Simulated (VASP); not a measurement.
VASP ran on this input.

### KPOINTS
```
Automatic mesh
0
Gamma
12 12 12
0 0 0
```

**INCAR**
```
SYSTEM = V
PREC = Accurate
ENCUT = 400
EDIFF = 1E-6
NELM = 100
ALGO = Normal
LREAL = .FALSE.
LASPH = .TRUE.
ISMEAR = 1
SIGMA = 0.1
GGA = PE
LMAXMIX = 4
LWAVE = .FALSE.
LCHARG = .FALSE.
ISIF = 2
NBANDS = 5
```

**POSCAR**
```
V
1
   -1.5453000000     1.5453000000     1.5453000000
    1.5453000000    -1.5453000000     1.5453000000
    1.5453000000     1.5453000000    -1.5453000000
V
1
Direct
  0.0000000000   0.0000000000   0.0000000000
```

POTCAR, in this order: V_sv (PBE.64 set). Program: vasp_std.

The run wrote:

standard output:
```
 POSCAR found type information on POSCAR V
 POSCAR found :  1 types and       1 ions
 Reading from existing POTCAR
 Reading from existing POTCAR
 LDA part: xc-table for (Slater+PW92), standard interpolation

 -----------------------------------------------------------------------------
|                                                                             |
|     EEEEEEE  RRRRRR   RRRRRR   OOOOOOO  RRRRRR      ###     ###     ###     |
|     E        R     R  R     R  O     O  R     R     ###     ###     ###     |
|     E        R     R  R     R  O     O  R     R     ###     ###     ###     |
|     EEEEE    RRRRRR   RRRRRR   O     O  RRRRRR       #       #       #      |
|     E        R   R    R   R    O     O  R   R                               |
|     E        R    R   R    R   O     O  R    R      ###     ###     ###     |
|     EEEEEEE  R     R  R     R  OOOOOOO  R     R     ###     ###     ###     |
|                                                                             |
|     The number of bands is not sufficient to hold all electrons. I am       |
|     sorry, but this calculation does not make sense. If you want to         |
|     calculate only selected states, you need to set either EFERMI or        |
|     EREF. EREF specifies around which energy states are supposed to be      |
|     calculated.                                                             |
|     I found NBANDS = 5, NELECT = 13.                                        |
|                                                                             |
|       ---->  I REFUSE TO CONTINUE WITH THIS SICK JOB ... BYE!!! <----       |
|                                                                             |
 -----------------------------------------------------------------------------
```

Problem. From input and log, find the fault in this run and mend it.

Solution. The cause: NBANDS is too small to hold all electrons. VASP stops with an error: The number of bands is not sufficient to hold all electrons. I am sorry, but this calculation does not make sense. If you want to calculate only selected states, you need to set either EFERMI or EREF. EREF specifies around which energy states are supposed to be calculated. I found NBANDS = 5, NELECT = 13. ----> I REFUSE TO CONTINUE WITH THIS SICK JOB ... BYE!!! <---- To mend it, remove NBANDS.

The mended run (PBE GGA, plane waves, VASP's PBE PAW potentials (set 64)) converges, and its OSZICAR ends with
```
   1 F= -.89245913E+01 E0= -.89247029E+01  d E =0.334628E-03
```

The compound is V in the bcc structure. The cell was not relaxed at this level. The run is not spin-polarised, so no magnetic state was tried.
